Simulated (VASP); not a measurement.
Runs of VASP 6.6.1 on W2N. The cell holds a slab with vacuum, 3 atoms: a = 2.763 Å, b = 2.763 Å, c = 30.000 Å, α = 90.00°, β = 90.00°, γ = 120.00°. The cell was built by a generator and needn't be a form met in nature.

```tsv
task	cell	k mesh	mesh quality	gap on the mesh (eV)	largest force (eV/Å)
single point	P-3m1, 66.12 Å³/atom	18 × 18 × 1	not flagged	none	(a)
single point	P-3m1, 82.08 Å³/atom	6 × 6 × 1	coarse	none	0.26
single point	P-3m1, 66.16 Å³/atom	18 × 18 × 1	not flagged	none	0.10
single point	P-3m1, 66.12 Å³/atom	15 × 15 × 1	not flagged	none	0.09
relaxation of the atoms	atoms relaxed from: biaxial strain +0.040, atoms relaxed	18 × 18 × 1	not flagged	none	-
```

Alike in all rows: level PBE+D3(BJ); potentials or basis VASP PAW PBE potentials, release 64 (W_sv, N); no spin polarisation; cutoff (eV) 520; smearing gaussian 0.1 eV.

Q: Estimate the missing entries.

A: (a) 0.08.

Caveats: some runs use coarse meshes.

A k mesh can miss the band edges, and the runs leave out spin-orbit coupling on W.

A gap of «none» marks a metal or a gap under the smearing width.

Wall-clock times with 3 atoms in the input: PBE+D3(BJ) single point (4 runs), 58 s to 4.9 min each on one MPI rank of Intel Xeon Platinum 8259CL (Skylake/Cascade Lake); PBE+D3(BJ) relaxation, 9.7 min on one MPI rank of AMD EPYC 9R45 (Zen 5). Each time covers all that its run computed. The hosts were shared with other jobs, which can slow a run.
